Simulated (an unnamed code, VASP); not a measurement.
# Cross-check of ZrSe2 between VASP and the unnamed code, part 2 of 3

One calculation is typed for both programs; each brings its own data sets. How far apart do they land? The cell is taken from a series of runs on this material, whose earlier steps may have relaxed, scaled, displaced or heated it; both programs get it as it stands.

VASP 6.6.1 and the unnamed code.

So far: The structure; the unnamed code: zone-centre phonons, LDA, pair 1.

### Step 3. VASP: zone-centre phonons, LDA, pair 1

Level of this step: LDA; plane waves and PAW (Zr_sv, Se) (VASP).

The same cell, functional (in two slightly different forms) and mesh now go to VASP, with its own data sets.

Lines of VASP's logs that name or quote its potential files are left out.

Input file INCAR:

```
SYSTEM = ZrSe2
PREC = Accurate
ENCUT = 500
EDIFF = 1E-08
NELM = 120
ISMEAR = 0
SIGMA = 0.01
LREAL = .FALSE.
ALGO = Normal
GGA = PW92
NBANDS = 18
LASPH = .TRUE.
LORBIT = 11
LWAVE = .FALSE.
LCHARG = .FALSE.
ISIF = 2
IBRION = 8
GGA_COMPAT = .FALSE.
EFERMI = MIDGAP
NELMDL = -8
KPAR = 2
```

Input file POSCAR:

```
ZrSe2
1.0
    3.7937332479      0.0000000000      0.0000000000
   -1.8968666240      3.1290184457      0.0000000000
    0.0000000000      0.0000000000     30.4600000000
Zr Se
1 2
Direct
    0.3298697541      0.6597395082      0.3282994091
    0.6683984563      0.3367969125      0.3823845992
    0.6683984563      0.3367969125      0.2742142190
```

Input file KPOINTS:

```
Automatic mesh
0
Gamma
9 9 1
0 0 0
```

The projector-augmented-wave data sets are Zr_sv and Se (LDA family, release 64).

Command:

```bash
$ mpirun -np 2 vasp_std
```

Numbers of over 12 decimals in the logs are rounded to 6 here.

The log of the run:

```text
[banner, memory and clock lines left out]
running    2 mpi-ranks, on    1 nodes
 distrk:  each k-point on    1 cores,    2 groups
 distr:  one band on    1 cores,    1 groups

 POSCAR found type information on POSCAR ZrSe
 POSCAR found :  2 types and       3 ions
|                                                                             |
|               ----> ADVICE to this user running VASP <----                  |
|                                                                             |
|     You enforced a specific xc type in the INCAR file but a different       |
|     [... a line on the potential file left out ...]
|     I HOPE YOU KNOW WHAT YOU ARE DOING!                                     |
|                                                                             |

 LDA part: xc-table for (Slater(with rela. corr.)+PW92), standard interpolation
 POSCAR, INCAR and KPOINTS ok, starting setup
 FFT: planning ... GRIDC
 FFT: planning ... GRID_SOFT
 FFT: planning ... GRID
 WAVECAR not read
 entering main loop
       N       E                     dE             d eps       ncg     rms          rms(c)
DAV:   1     0.169150492162E+03    0.16915E+03   -0.95167E+03  1156   0.925E+02
DAV:   2    -0.100611097921E+01   -0.17016E+03   -0.16566E+03  1242   0.210E+02
DAV:   3    -0.218962268718E+02   -0.20890E+02   -0.20832E+02  1632   0.686E+01
DAV:   4    -0.226446289029E+02   -0.74840E+00   -0.74628E+00  1306   0.113E+01
DAV:   5    -0.226717688132E+02   -0.27140E-01   -0.27115E-01  1440   0.194E+00
DAV:   6    -0.226721277613E+02   -0.35895E-03   -0.35880E-03  1240   0.249E-01
DAV:   7    -0.226721386193E+02   -0.10858E-04   -0.10858E-04  1354   0.366E-02
DAV:   8    -0.226721388449E+02   -0.22556E-06   -0.22546E-06  1308   0.543E-03    0.133E+01
DAV:   9    -0.210941983530E+02    0.15779E+01   -0.61361E+00  1036   0.130E+01    0.551E+00
DAV:  10    -0.210011578062E+02    0.93041E-01   -0.65560E-01  1016   0.443E+00    0.235E+00
DAV:  11    -0.209844735963E+02    0.16684E-01   -0.11814E-01  1234   0.180E+00    0.431E-01
DAV:  12    -0.209828582378E+02    0.16154E-02   -0.88862E-03  1158   0.676E-01    0.181E-01
DAV:  13    -0.209827114660E+02    0.14677E-03   -0.12713E-03  1152   0.245E-01    0.616E-02
DAV:  14    -0.209827594145E+02   -0.47949E-04   -0.10583E-04  1116   0.564E-02    0.332E-02
[...]
DAV:  22    -0.209834513296E+02   -0.41804E-05   -0.91921E-08  1042   0.107E-03    0.550E-04
DAV:  23    -0.209834549906E+02   -0.36610E-05   -0.11866E-07   916   0.737E-04    0.322E-04
DAV:  24    -0.209834562319E+02   -0.12413E-05   -0.22029E-08   994   0.398E-04    0.257E-04
DAV:  25    -0.209834570423E+02   -0.81041E-06   -0.92572E-09   980   0.263E-04    0.442E-05
DAV:  26    -0.209834573179E+02   -0.27557E-06   -0.13178E-09   976   0.127E-04    0.657E-05
DAV:  27    -0.209834574221E+02   -0.10417E-06    0.68786E-10   854   0.709E-05    0.278E-05
DAV:  28    -0.209834574433E+02   -0.21259E-07    0.11259E-09   634   0.340E-05    0.484E-06
DAV:  29    -0.209834574490E+02   -0.57103E-08    0.11653E-09   560   0.178E-05
   1 F= -.20983457E+02 E0= -.20983457E+02  d E =0.000000E+00
 Linear response reoptimize wavefunctions to high precision
DAV:   1    -0.209834574515E+02   -0.24361E-08    0.11737E-09   738   0.108E-05
DAV:   2    -0.209834574515E+02    0.00000E+00    0.11824E-09   552   0.359E-06
DAV:   3    -0.209834574515E+02   -0.36380E-11    0.11892E-09   528   0.169E-06
 Linear response DOF=           6
 Linear response progress:
  Degree of freedom:   1/  6
       N       E                     dE             d eps       ncg     rms          rms(c)
RMM:   1    -0.695781995962E+00   -0.69578E+00    0.28943E+00  1680   0.137E+01
RMM:   2    -0.646393745179E+00    0.49388E-01   -0.18256E-01  2343   0.260E+00    0.201E-01
RMM:   3    -0.648313328053E+00   -0.19196E-02   -0.34360E-02  2630   0.740E-01    0.840E-02
RMM:   4    -0.650334669661E+00   -0.20213E-02   -0.59341E-03  3414   0.262E-01    0.490E-02
RMM:   5    -0.650727362915E+00   -0.39269E-03   -0.84773E-04  3293   0.966E-02    0.149E-02
RMM:   6    -0.650678895268E+00    0.48468E-04   -0.10943E-04  3437   0.400E-02    0.254E-03
RMM:   7    -0.650648468936E+00    0.30426E-04   -0.25581E-05  3513   0.187E-02    0.172E-03
[...]
RMM:  17    -0.645621086867E+00   -0.13210E-06    0.49746E-07  2140   0.696E-04    0.514E-05
RMM:  18    -0.645621251685E+00   -0.16482E-06    0.48533E-07  1916   0.595E-04    0.103E-05
RMM:  19    -0.645621340558E+00   -0.88873E-07    0.49728E-07  2086   0.514E-04    0.946E-06
RMM:  20    -0.645621426714E+00   -0.86157E-07    0.42509E-07  2051   0.444E-04    0.960E-06
RMM:  21    -0.645621505966E+00   -0.79251E-07    0.42108E-07  2192   0.394E-04    0.119E-05
RMM:  22    -0.645621458875E+00    0.47091E-07    0.39487E-07  1953   0.353E-04    0.196E-05
RMM:  23    -0.645621567319E+00   -0.10844E-06    0.36211E-07  1980   0.323E-04    0.233E-05
RMM:  24    -0.645621709735E+00   -0.14242E-06    0.33327E-07  2087   0.293E-04    0.229E-05
RMM:  25    -0.645621748937E+00   -0.39202E-07    0.31305E-07  2114   0.262E-04    0.257E-05
RMM:  26    -0.645621759091E+00   -0.10154E-07    0.28470E-07  1603   0.239E-04    0.290E-05
RMM:  27    -0.645621979629E+00   -0.22054E-06    0.25084E-07  2352   0.229E-04    0.237E-05
[...]
RMM:  13    -0.802818589105E+00   -0.31200E-06   -0.68757E-06  2023   0.119E-03    0.539E-05
RMM:  14    -0.802817750536E+00    0.83857E-06   -0.50329E-06  1897   0.101E-03    0.209E-05
[...]
RMM:  18    -0.802816835041E+00    0.21839E-06   -0.27273E-06  1881   0.542E-04    0.144E-05
RMM:  19    -0.802816546874E+00    0.28817E-06   -0.23892E-06  1867   0.484E-04    0.113E-05
RMM:  20    -0.802816362481E+00    0.18439E-06   -0.20306E-06  1914   0.422E-04    0.112E-05
RMM:  21    -0.802816250186E+00    0.11230E-06   -0.17152E-06  1972   0.371E-04    0.143E-05
RMM:  22    -0.802816284113E+00   -0.33927E-07   -0.16131E-06  1806   0.326E-04    0.236E-05
RMM:  23    -0.802816168822E+00    0.11529E-06   -0.14582E-06  1771   0.295E-04    0.246E-05
RMM:  24    -0.802816039373E+00    0.12945E-06   -0.12371E-06  1865   0.266E-04    0.238E-05
RMM:  25    -0.802815990959E+00    0.48414E-07   -0.11094E-06  1975   0.235E-04    0.273E-05
 first order change of Fermi-energy  -0.94153E-05
 force on displaced ion       1 direction 3 :  -0.000   0.000 -12.469
 Linear response progress:
  Degree of freedom:   4/  6
       N       E                     dE             d eps       ncg     rms          rms(c)
RMM:   1    -0.860889258497E-01   -0.86089E-01   -0.19287E-02  3787   0.130E+00
RMM:   2    -0.795316633313E-01    0.65573E-02   -0.68710E-03  2831   0.389E-01    0.928E-02
RMM:   3    -0.798195417342E-01   -0.28788E-03   -0.86271E-04  3118   0.132E-01    0.514E-02
RMM:   4    -0.802014997911E-01   -0.38196E-03   -0.28009E-04  3023   0.765E-02    0.999E-03
RMM:   5    -0.802040770463E-01   -0.25773E-05   -0.78143E-05  3437   0.309E-02    0.555E-03
RMM:   6    -0.802053897947E-01   -0.13127E-05   -0.15983E-05  3520   0.131E-02    0.250E-03
RMM:   7    -0.802121227009E-01   -0.67329E-05   -0.16771E-06  3556   0.586E-03    0.146E-03
RMM:   8    -0.802141908222E-01   -0.20681E-05   -0.83011E-07  3637   0.284E-03    0.318E-04
RMM:   9    -0.802145499168E-01   -0.35909E-06    0.77184E-06  3663   0.133E-03    0.210E-04
RMM:  10    -0.802146592374E-01   -0.10932E-06   -0.11359E-06  3759   0.667E-04    0.679E-05
RMM:  11    -0.802147658786E-01   -0.10664E-06    0.27991E-06  3767   0.343E-04    0.325E-05
RMM:  12    -0.802146727266E-01    0.93152E-07   -0.29124E-07  3808   0.178E-04    0.153E-05
RMM:  13    -0.802147028336E-01   -0.30107E-07    0.60570E-07  3746   0.949E-05    0.295E-06
RMM:  14    -0.802147090068E-01   -0.61732E-08   -0.78131E-08  3853   0.500E-05    0.447E-06
 first order change of Fermi-energy  -0.40405E-04
 force on displaced ion       2 direction 1 :  -2.452   0.035  -0.006
 Linear response progress:
  Degree of freedom:   5/  6
       N       E                     dE             d eps       ncg     rms          rms(c)
RMM:   1    -0.846665433375E-01   -0.84667E-01   -0.19323E-02  2290   0.129E+00
RMM:   2    -0.785271562633E-01    0.61394E-02   -0.72585E-03  1754   0.389E-01    0.923E-02
RMM:   3    -0.788309985586E-01   -0.30384E-03   -0.84393E-04  1906   0.131E-01    0.514E-02
RMM:   4    -0.792225108581E-01   -0.39151E-03   -0.28237E-04  1850   0.750E-02    0.996E-03
RMM:   5    -0.792279888197E-01   -0.54780E-05   -0.81185E-05  2125   0.311E-02    0.562E-03
RMM:   6    -0.792293649140E-01   -0.13761E-05   -0.17015E-05  2166   0.133E-02    0.247E-03
RMM:   7    -0.792348334744E-01   -0.54686E-05   -0.33508E-06  2207   0.592E-03    0.142E-03
RMM:   8    -0.792372005275E-01   -0.23671E-05   -0.17758E-06  2225   0.287E-03    0.397E-04
RMM:   9    -0.792375230638E-01   -0.32254E-06    0.75534E-06  2320   0.139E-03    0.230E-04
RMM:  10    -0.792375515611E-01   -0.28497E-07   -0.87694E-08  2268   0.717E-04    0.393E-05
RMM:  11    -0.792376093780E-01   -0.57817E-07    0.23566E-06  2339   0.369E-04    0.319E-05
RMM:  12    -0.792376494714E-01   -0.40093E-07   -0.60874E-08  2295   0.194E-04    0.189E-05
RMM:  13    -0.792375762937E-01    0.73178E-07    0.69845E-07  2264   0.106E-04    0.692E-06
RMM:  14    -0.792375799975E-01   -0.37038E-08   -0.15687E-07  2276   0.612E-05    0.631E-06
RMM:  15    -0.792376098632E-01   -0.29866E-07    0.21345E-07  2189   0.387E-05    0.788E-06
RMM:  16    -0.792375923555E-01    0.17508E-07    0.33401E-08  2205   0.238E-05    0.421E-06
RMM:  17    -0.792375949606E-01   -0.26051E-08    0.35386E-08  2227   0.135E-05    0.147E-06
 first order change of Fermi-energy  -0.19724E+00
 force on displaced ion       2 direction 2 :   0.000  -1.936  -0.323
 Linear response progress:
  Degree of freedom:   6/  6
       N       E                     dE             d eps       ncg     rms          rms(c)
RMM:   1    -0.125840280714E+00   -0.12584E+00   -0.88862E-03  2289   0.130E+00
RMM:   2    -0.118771178673E+00    0.70691E-02   -0.76000E-03  1755   0.382E-01    0.167E-01
RMM:   3    -0.118646317995E+00    0.12486E-03   -0.86822E-04  1708   0.139E-01    0.114E-01
RMM:   4    -0.118664528109E+00   -0.18210E-04   -0.30122E-04  1918   0.704E-02    0.497E-02
RMM:   5    -0.118708903818E+00   -0.44376E-04   -0.77553E-05  1934   0.380E-02    0.792E-03
RMM:   6    -0.118682284164E+00    0.26620E-04   -0.22777E-05  2079   0.184E-02    0.340E-03
RMM:   7    -0.118681028486E+00    0.12557E-05   -0.46862E-06  2169   0.864E-03    0.156E-03
RMM:   8    -0.118682650795E+00   -0.16223E-05    0.69303E-07  2164   0.406E-03    0.628E-04
RMM:   9    -0.118683824500E+00   -0.11737E-05    0.30364E-06  2175   0.200E-03    0.218E-04
RMM:  10    -0.118683715250E+00    0.10925E-06    0.48852E-06  2183   0.937E-04    0.143E-04
RMM:  11    -0.118683759949E+00   -0.44699E-07   -0.29134E-07  2043   0.664E-04    0.108E-04
RMM:  12    -0.118683972355E+00   -0.21241E-06   -0.33493E-07  2152   0.435E-04    0.783E-05
RMM:  13    -0.118684340496E+00   -0.36814E-06   -0.23981E-07  2020   0.317E-04    0.468E-05
RMM:  14    -0.118684477258E+00   -0.13676E-06   -0.30125E-07  2186   0.184E-04    0.275E-05
RMM:  15    -0.118684583045E+00   -0.10579E-06    0.24679E-07  2105   0.113E-04    0.176E-05
RMM:  16    -0.118684614778E+00   -0.31733E-07    0.87282E-09  2167   0.716E-05    0.864E-06
RMM:  17    -0.118684652428E+00   -0.37650E-07   -0.41085E-08  2107   0.425E-05    0.496E-06
RMM:  18    -0.118684666530E+00   -0.14102E-07    0.16763E-08  2098   0.251E-05    0.263E-06
RMM:  19    -0.118684675255E+00   -0.87252E-08    0.25537E-08  1965   0.180E-05    0.153E-06
 first order change of Fermi-energy  -0.26100E+00
 force on displaced ion       2 direction 3 :   0.000  -0.271  -9.796
 Linear response finished
```

From OUTCAR (step 3):

```text
ion  position               nearest neighbor table
   1  0.330  0.660  0.328-   3 2.68   2 2.68   3 2.71   2 2.71   3 2.71   2 2.71
   2  0.668  0.337  0.382-   1 2.68   1 2.71   1 2.71
   3  0.668  0.337  0.274-   1 2.68   1 2.71   1 2.71

  LATTYP: Found a base centered orthorhombic cell.
 ALAT       =     3.7937332479
 B/A-ratio  =     1.6495721977
 C/A-ratio  =     8.0290305115

 Subroutine GETGRP returns: Found  4 space group operations
 (whereof  2 operations were pure point group operations)

The static configuration has the point symmetry C_1h.
 The point group associated with its full space group is C_2v.

 Found     25 irreducible k-points:

   k-points           NKPTS =     25   k-points in BZ     NKDIM =     25   number of bands    NBANDS=     18

   dimension x,y,z NGX =    28 NGY =   28 NGZ =  224
   dimension x,y,z NGXF=    56 NGYF=   56 NGZF=  448

   ENCUT  =  500.0 eV  36.75 Ry    6.06 a.u.   6.92  6.67 55.54*2*pi/ulx,y,z

   NELECT =      24.0000    total number of electrons

 k-points in reciprocal lattice and weights: Automatic mesh
   0.00000000  0.00000000  0.00000000       0.012
   0.11111111  0.00000000  0.00000000       0.049
   0.22222222  0.00000000  0.00000000       0.049
   0.33333333  0.00000000  0.00000000       0.049
   0.44444444  0.00000000  0.00000000       0.049
   0.00000000  0.11111111  0.00000000       0.025
   0.11111111  0.11111111  0.00000000       0.049
   0.22222222  0.11111111  0.00000000       0.049
   0.33333333  0.11111111  0.00000000       0.049
[...]
0.00000000  0.44444444  0.00000000       0.025
   0.11111111  0.44444444  0.00000000       0.025

 average (electrostatic) potential at core
       1 -87.7097       2 -67.4510       3 -67.4510

  Total       -2.4403976     -1.0115821      0.0885540      0.0000000      0.0000000      0.0000000
  in kB      -10.8135020     -4.4823619      0.3923863      0.0000000      0.0000000      0.0000000
  external PRESSURE =      -4.9678259 kB  Pullay stress =       0.0000000 kB

  energy-cutoff  :      500.00
  volume of cell :      361.58
      direct lattice vectors                 reciprocal lattice vectors
     3.793733248  0.000000000  0.000000000     0.263592597  0.159794520  0.000000000
    -1.896866624  3.129018446  0.000000000     0.000000000  0.319589040  0.000000000
     0.000000000  0.000000000 30.460000000     0.000000000  0.000000000  0.032829941

 POSITION                                       TOTAL-FORCE (eV/Angst)
 -----------------------------------------------------------------------------------
     -0.00000      2.06434     10.00000         0.000000     -0.003517     -0.000000
      1.89687      1.05384     11.64743        -0.000000      0.001758      0.029555
      1.89687      1.05384      8.35257        -0.000000      0.001758     -0.029555
 -----------------------------------------------------------------------------------
    total drift:                               -0.000000     -0.000249     -0.000007

 Eigenvectors and eigenvalues of the dynamical matrix
 ----------------------------------------------------

   1 f  =    7.262785 THz    45.633421 2PiTHz  242.260415 cm-1    30.036450 meV
             X         Y         Z           dx          dy          dz
     -0.000000  2.064337 10.000000     0.000000   -0.000000   -0.795818
      1.896867  1.053844 11.647435    -0.000000    0.020349    0.427695
      1.896867  1.053844  8.352565     0.000000   -0.020349    0.427695

   2 f  =    6.447364 THz    40.509981 2PiTHz  215.060904 cm-1    26.664142 meV
             X         Y         Z           dx          dy          dz
     -0.000000  2.064337 10.000000     0.000000   -0.114477   -0.000000
      1.896867  1.053844 11.647435    -0.000000    0.061688    0.699744
      1.896867  1.053844  8.352565    -0.000000    0.061688   -0.699744

   3 f  =    5.843301 THz    36.714545 2PiTHz  194.911551 cm-1    24.165941 meV
             X         Y         Z           dx          dy          dz
     -0.000000  2.064337 10.000000     0.794245   -0.000000    0.000000
      1.896867  1.053844 11.647435    -0.429636    0.000000   -0.000000
      1.896867  1.053844  8.352565    -0.429636    0.000000    0.000000

   4 f  =    5.549511 THz    34.868603 2PiTHz  185.111747 cm-1    22.950921 meV
             X         Y         Z           dx          dy          dz
     -0.000000  2.064337 10.000000    -0.000000   -0.787804    0.000000
      1.896867  1.053844 11.647435     0.000000    0.423467   -0.101774
      1.896867  1.053844  8.352565     0.000000    0.423467    0.101774

   5 f  =    1.604395 THz    10.080710 2PiTHz   53.516853 cm-1     6.635241 meV
             X         Y         Z           dx          dy          dz
     -0.000000  2.064337 10.000000     0.000000   -0.000000    0.000000
      1.896867  1.053844 11.647435    -0.707107    0.000000   -0.000000
      1.896867  1.053844  8.352565     0.707107   -0.000000   -0.000000

   6 f  =    0.763190 THz     4.795265 2PiTHz   25.457284 cm-1     3.156300 meV
             X         Y         Z           dx          dy          dz
     -0.000000  2.064337 10.000000     0.000000    0.000000   -0.017984
      1.896867  1.053844 11.647435    -0.000000   -0.706790    0.016897
      1.896867  1.053844  8.352565     0.000000    0.706790    0.016897

   7 f/i=    0.001295 THz     0.008137 2PiTHz    0.043197 cm-1     0.005356 meV
             X         Y         Z           dx          dy          dz
     -0.000000  2.064337 10.000000     0.000000    0.605194   -0.000000
      1.896867  1.053844 11.647435     0.000000    0.562912   -0.000121
      1.896867  1.053844  8.352565     0.000000    0.562912    0.000121

   8 f/i=    0.006215 THz     0.039048 2PiTHz    0.207300 cm-1     0.025702 meV
             X         Y         Z           dx          dy          dz
     -0.000000  2.064337 10.000000    -0.000000    0.000000    0.605269
      1.896867  1.053844 11.647435    -0.000000    0.005755    0.562843
      1.896867  1.053844  8.352565    -0.000000   -0.005755    0.562843

   9 f/i=    0.018329 THz     0.115163 2PiTHz    0.611384 cm-1     0.075802 meV
             X         Y         Z           dx          dy          dz
     -0.000000  2.064337 10.000000     0.607597   -0.000000    0.000000
      1.896867  1.053844 11.647435     0.561616   -0.000000    0.000000
      1.896867  1.053844  8.352565     0.561616   -0.000000    0.000000

 ELASTIC MODULI CONTR FROM IONIC RELAXATION (kBar)
 Direction    XX          YY          ZZ          XY          YZ          ZX
 --------------------------------------------------------------------------------
 XX         -43.9343     -8.5432    -98.6554      0.0000     -0.0000     -0.0000
 YY          -8.5432    -58.4389    -94.2149      0.0000      0.0000     -0.0000
 ZZ         -98.6554    -94.2149   -320.6852      0.0000      0.0000     -0.0000
 XY           0.0000      0.0000      0.0000     -9.9963     -0.0000      0.0000
 YZ          -0.0000      0.0000      0.0000     -0.0000     -8.2245     -0.0000
 ZX          -0.0000     -0.0000     -0.0000      0.0000     -0.0000    -12.0891
 --------------------------------------------------------------------------------
```

### Step 4. Comparison

Known differences besides the potentials themselves: fixed occupations in the unnamed code, narrow Gaussian smearing in VASP; the unnamed code cuts the interaction across the vacuum, VASP repeats the sheet without a dipole correction; the data sets hold 44 valence electrons in the unnamed code (on its PAW soft_1 files) and 24 in VASP; the cutoff is 420 eV in the unnamed code and 500 eV in VASP; VASP's log shows a relativistic correction to its local exchange, the unnamed code's none. Total energies have different zeros and are not compared.

The two programs side by side:

```
             quantity  unnamed  VASP  difference
optical mode 1 (cm⁻¹)    25.4   25.5         0.0
optical mode 2 (cm⁻¹)    53.0   53.5     -0.91 %
optical mode 3 (cm⁻¹)   184.2  185.1     -0.50 %
optical mode 4 (cm⁻¹)   194.7  194.9     -0.11 %
optical mode 5 (cm⁻¹)   214.5  215.1     -0.27 %
optical mode 6 (cm⁻¹)   242.7  242.3     +0.16 %
```

Modes are paired by rising frequency, not by their patterns, so a pair may set unlike modes beside each other; they are those without the splitting of longitudinal modes. Where the cell holds vacuum, a pressure given here is an average over it and none of the material.

(Part 2 of 3 ends here.)

[Lines on the potential files, build, host, timing and source positions are cut from VASP's logs without a mark.]

[Logs are printed without paths, hosts, clocks, repeated set-up lines and the standing remarks that a program may print on its own settings, such as how far it seeks lower states.]

[Hosts, paths, dates, database ids (printed as entryN), source tags and the programs' standing remarks are cut or masked in the printed files.]

[VASP runs that did not converge can be left out without a line of their own.]
